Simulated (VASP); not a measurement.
Calculation: LDA (Ceperley-Alder, Perdew-Zunger), VASP's LDA PAW potentials (set 64) (plane waves; VASP 6.6.1).

The input files of a VASP run:

POSCAR:
```
NiGe
1
    5.3296500000     0.0000000000     0.0000000000
    0.0000000000     3.4509200000     0.0000000000
    0.0000000000     0.0000000000     5.7707300000
Ni Ge
4 4
Direct
  0.5055400000   0.2500000000   0.6907300000
  0.4944600000   0.7500000000   0.3092700000
  0.9944600000   0.7500000000   0.1907300000
  0.0055400000   0.2500000000   0.8092700000
  0.6896600000   0.2500000000   0.0869800000
  0.3103400000   0.7500000000   0.9130200000
  0.8103400000   0.7500000000   0.5869800000
  0.1896600000   0.2500000000   0.4130200000
```

### KPOINTS
```
Regular mesh
0
gamma
 3 5 3
0.5 0.5 0.5
```

**INCAR**
```
! general
SYSTEM         =  NiGe
PREC           =  Accurate
ENCUT          =  300
LREAL          =  .FALSE.
LASPH          =  .TRUE.

! electronic loop
EDIFF          =  1E-6
NELM           =  100
ALGO           =  Normal
LMAXMIX        =  4

! smearing
ISMEAR         =  -1
SIGMA          =  0.05

! functional
GGA_COMPAT     =  .FALSE.

! spin
LNONCOLLINEAR  =  .TRUE.

! ions
ISIF           =  2

! output
LWAVE          =  .FALSE.
LCHARG         =  .FALSE.
LORBIT         =  11
```

POTCAR, in this order: Ni Ge_d (LDA.64 set). Program: vasp_ncl. The INCAR's line for the spin-polarised start is left out here.

The resulting files:

File OSZICAR:
```
       N       E                     dE             d eps       ncg     rms          rms(c)
DAV:   1     0.961838392015E+03    0.96184E+03   -0.24987E+04  4272   0.298E+03
DAV:   2     0.164714646872E+03   -0.79712E+03   -0.75793E+03  3904   0.755E+02
DAV:   3    -0.348607144376E+02   -0.19958E+03   -0.18599E+03  3906   0.231E+02
DAV:   4    -0.530592320072E+02   -0.18199E+02   -0.17700E+02  4220   0.795E+01
DAV:   5    -0.535633949249E+02   -0.50416E+00   -0.50156E+00  4288   0.152E+01    0.285E+01
DAV:   6    -0.629090038335E+02   -0.93456E+01   -0.74406E+01  4450   0.879E+01    0.326E+01
DAV:   7    -0.501797208431E+02    0.12729E+02   -0.29826E+01  4298   0.617E+01    0.374E+00
DAV:   8    -0.503595965180E+02   -0.17988E+00   -0.32094E+00  4570   0.106E+01    0.348E+00
DAV:   9    -0.502638230230E+02    0.95773E-01   -0.58680E-01  4252   0.708E+00    0.762E-01
DAV:  10    -0.502598914481E+02    0.39316E-02   -0.37681E-02  4242   0.156E+00    0.341E-01
DAV:  11    -0.502590568603E+02    0.83459E-03   -0.36733E-03  4680   0.313E-01    0.205E-01
DAV:  12    -0.502589365031E+02    0.12036E-03   -0.43069E-04  4954   0.145E-01    0.113E-01
DAV:  13    -0.502589169264E+02    0.19577E-04   -0.84216E-05  4236   0.790E-02    0.466E-02
DAV:  14    -0.502589200007E+02   -0.30743E-05   -0.13507E-05  3968   0.271E-02    0.200E-02
DAV:  15    -0.502589199385E+02    0.62175E-07   -0.31314E-06  3968   0.133E-02
   1 F= -.50258920E+02 E0= -.50246963E+02  d E =-.239135E-01  mag=    -0.0002    -0.0000    -0.0000
```

**OUTCAR**
```
------------------------ aborting loop because EDIFF is reached ----------------------------------------
  FORCE on cell =-STRESS in cart. coord.  units (eV):
  Direction    XX          YY          ZZ          XY          YZ          ZX
  --------------------------------------------------------------------------------------
  Total       -5.1618115     -5.0883775     -4.3607116      0.0000000     -0.0000101      0.0000000
  in kB      -77.9199004    -76.8113809    -65.8269311      0.0000000     -0.0001529      0.0000000
  external PRESSURE =     -73.5194042 kB  Pullay stress =       0.0000000 kB
  volume of cell :      106.14
      direct lattice vectors                 reciprocal lattice vectors
     5.329650000  0.000000000  0.000000000     0.187629582  0.000000000  0.000000000
     0.000000000  3.450920000  0.000000000     0.000000000  0.289777798  0.000000000
     0.000000000  0.000000000  5.770730000     0.000000000  0.000000000  0.173288301
 POSITION                                       TOTAL-FORCE (eV/Angst)
 -----------------------------------------------------------------------------------
      2.69435      0.86273      3.98602         0.007420      0.000001     -0.003474
      2.63530      2.58819      1.78471        -0.007420     -0.000001      0.003474
      5.30012      2.58819      1.10065        -0.007420      0.000001     -0.003474
      0.02953      0.86273      4.67008         0.007420     -0.000001      0.003474
      3.67565      0.86273      0.50194         0.093803      0.000002      0.046127
      1.65400      2.58819      5.26879        -0.093803     -0.000002     -0.046127
      4.31883      2.58819      3.38730        -0.093803      0.000002      0.046127
      1.01082      0.86273      2.38343         0.093803     -0.000002     -0.046127
 -----------------------------------------------------------------------------------
    total drift:                                0.000000      0.000000     -0.000000
  FREE ENERGIE OF THE ION-ELECTRON SYSTEM (eV)
  ---------------------------------------------------
  free  energy   TOTEN  =       -50.2589199385 eV

  energy  without entropy=      -50.2350064359  energy(sigma->0) =      -50.24696319

 total charge

# of ion       s       p       d       tot
------------------------------------------
    1        0.465   0.541   8.455   9.462
    2        0.465   0.541   8.455   9.462
    3        0.465   0.541   8.455   9.462
    4        0.465   0.541   8.455   9.462
    5        1.151   1.204  10.088  12.443
    6        1.151   1.204  10.088  12.443
    7        1.151   1.204  10.088  12.443
    8        1.151   1.204  10.088  12.443
--------------------------------------------------
tot          6.465   6.982  74.174  87.620

 magnetization (x)

# of ion       s       p       d       tot
------------------------------------------
    1       -0.000  -0.000  -0.000  -0.000
    2       -0.000  -0.000  -0.000  -0.000
    3       -0.000  -0.000  -0.000  -0.000
    4       -0.000  -0.000  -0.000  -0.000
    5        0.000   0.000  -0.000   0.000
    6        0.000   0.000  -0.000   0.000
    7        0.000   0.000  -0.000   0.000
    8        0.000   0.000  -0.000   0.000
--------------------------------------------------
tot          0.000   0.000  -0.000  -0.000

 magnetization (y)

# of ion       s       p       d       tot
------------------------------------------
    1       -0.000  -0.000  -0.000  -0.000
    2       -0.000  -0.000  -0.000  -0.000
    3        0.000   0.000   0.000   0.000
    4        0.000   0.000   0.000   0.000
    5       -0.000   0.000  -0.000   0.000
    6       -0.000   0.000  -0.000   0.000
    7        0.000  -0.000   0.000  -0.000
    8        0.000  -0.000   0.000  -0.000
--------------------------------------------------
tot          0.000   0.000  -0.000  -0.000

 magnetization (z)

# of ion       s       p       d       tot
------------------------------------------
    1       -0.000  -0.000  -0.000  -0.000
    2       -0.000  -0.000  -0.000  -0.000
    3        0.000   0.000   0.000   0.000
    4        0.000   0.000   0.000   0.000
    5       -0.000  -0.000  -0.000  -0.000
    6       -0.000  -0.000  -0.000  -0.000
    7        0.000   0.000   0.000   0.000
    8        0.000   0.000   0.000   0.000
--------------------------------------------------
tot         -0.000   0.000  -0.000  -0.000
```
(Selected blocks of OUTCAR.)

At this cut-off the stress carries a Pulay error, which pulls relaxed volumes low. The run has a spin-polarised start.

The structure comes from a computed database's NiGe entry; how it stands against other phases isn't given here. The cell was not relaxed at this level. The k-mesh is coarse (spacing up to 0.39 per Å, 2π included), so the numbers may not be converged in it. The run is one of a series of settings (GGA_COMPAT = .FALSE., LNONCOLLINEAR = .TRUE., a spin-polarised start with 2 μB along x on each Ni, where the base run sets no moments, program vasp_ncl against the base run), some of them coarse on purpose.
